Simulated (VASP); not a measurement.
# VASP 6.6.1 run: AgF

INCAR

```
LCHARG = .FALSE.
PREC = Accurate
ISIF = 2
LASPH = .TRUE.
NBANDS = 16
EDIFF = 1E-7
NELM = 68
MAGMOM = -2 2
ENCUT = 520
ISPIN = 2
ISMEAR = -1
METAGGA = R2SCAN
LWAVE = .FALSE.
NSW = 0
ISYM = 0
ALGO = Normal
LREAL = .FALSE.
SIGMA = 0.02
IBRION = -1
```

KPOINTS

```
KPOINTS created by Atomic Simulation Environment
0
Gamma
4 4 4
0 0 0
```

POSCAR

```
Ag F
 1.0000000000000000
    -0.0000000000000000    2.6741814775763322    2.6741814775763322
     2.6741814775763322    0.0000000000000000    2.6741814775763322
     2.6741814775763322    2.6741814775763322    0.0000000000000000
 Ag  F
   1   1
Cartesian
 -0.0000000000000000  0.0000000000000000 -0.0000000000000000
  1.3370907387881659  1.3370907387881659  1.3370907387881659
```

The recommended PBE PAW datasets give the neutral cell 18 valence electrons.

Command

```
mpirun -np 1 vasp_std
```

OSZICAR

```
N       E                     dE             d eps       ncg     rms          rms(c)
DAV:   1     0.810105953455E+02    0.81011E+02   -0.94980E+03  2320   0.106E+03
DAV:   2    -0.272442251184E+02   -0.10825E+03   -0.99616E+02  2672   0.252E+02
DAV:   3    -0.302121664869E+02   -0.29679E+01   -0.29619E+01  2824   0.442E+01
DAV:   4    -0.302255984629E+02   -0.13432E-01   -0.13432E-01  2992   0.310E+00
DAV:   5    -0.302257508711E+02   -0.15241E-03   -0.15241E-03  2824   0.328E-01    0.158E+01
DAV:   6    -0.264670283615E+02    0.37587E+01   -0.44322E+00  2536   0.218E+01    0.724E+00
DAV:   7    -0.264463567736E+02    0.20672E-01   -0.53423E-01  2800   0.653E+00    0.348E+00
DAV:   8    -0.264392002912E+02    0.71565E-02   -0.82828E-02  2560   0.321E+00    0.177E+00
DAV:   9    -0.264424945878E+02   -0.32943E-02   -0.93706E-03  2736   0.895E-01    0.608E-01
DAV:  10    -0.264435075386E+02   -0.10130E-02   -0.24659E-03  2584   0.500E-01    0.190E-01
DAV:  11    -0.264440918162E+02   -0.58428E-03   -0.81868E-04  2456   0.287E-01    0.708E-02
DAV:  12    -0.264441676761E+02   -0.75860E-04   -0.28484E-05  2824   0.729E-02    0.286E-02
DAV:  13    -0.264442109494E+02   -0.43273E-04   -0.38654E-05  2624   0.850E-02    0.221E-02
DAV:  14    -0.264442124512E+02   -0.15018E-05   -0.77720E-06  2944   0.275E-02    0.731E-03
DAV:  15    -0.264442124218E+02    0.29370E-07   -0.18196E-06  2512   0.148E-02    0.175E-03
DAV:  16    -0.264442123693E+02    0.52494E-07   -0.21340E-07  2192   0.432E-03
   1 F= -.26444212E+02 E0= -.26444210E+02  d E =-.493767E-05  mag=     0.0000
```

Standard output (part)

```
POSCAR found type information on POSCAR AgF
 POSCAR found :  2 types and       2 ions
 LDA part: xc-table for (None), standard interpolation
 POSCAR, INCAR and KPOINTS ok, starting setup
 WAVECAR not read
 entering main loop
```

It converged. Results: pressure 0.1 GPa; magnetic moment of the cell 0.00 μB.

On sound settings r²SCAN gives a gap of 0.34 eV on its mesh and a pressure of 0.0 GPa for the intended cell.

The run took about 2 min on one core of a shared host (Intel Xeon Platinum 8488C) and held 0.2 GiB at most.
